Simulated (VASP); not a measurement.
Given:

```xyz
6
Lattice="3.3086 0.0000 0.0000 0.0000 3.3086 0.0000 0.0000 0.0000 24.9650" Properties=species:S:1:pos:R:3 pbc="T T T"
Nb     1.6543     0.0000     8.3467
Nb     0.0000     1.6543    10.0010
Nb     1.6543     0.0000    11.6553
Nb     0.0000     1.6543    13.3096
Nb     1.6543     0.0000    14.9640
Nb     0.0000     1.6543    16.6183
```

Calculation: PBE GGA, VASP's PBE PAW potentials (set 64) (plane waves; VASP). Numerical set-up: PREC = Normal, EDIFF = 1E-5, 400 eV cut-off, 8×8×1 Γ-centred mesh, first-order Methfessel-Paxton smearing of 0.10 eV, potentials Nb_sv.

**Question.** The ions are relaxed. Which structure does the run end with?

**Answer.** 
```xyz
6
Lattice="3.3086 0.0000 0.0000 0.0000 3.3086 0.0000 0.0000 0.0000 24.9650" Properties=species:S:1:pos:R:3 pbc="T T T"
Nb     1.6543     0.0000     8.5247
Nb     0.0000     1.6543     9.9860
Nb     1.6543     3.3086    11.6022
Nb     0.0000     1.6543    13.3627
Nb     1.6543     0.0000    14.9790
Nb     3.3086     1.6543    16.4403
```

**Question.** How much energy does the relaxation gain?

**Answer.** The energy (σ→0) changes by -45.8 meV/atom, in 13 ionic steps.

The cell is a thin slab with vacuum, built from Nb (bcc): (100) face.
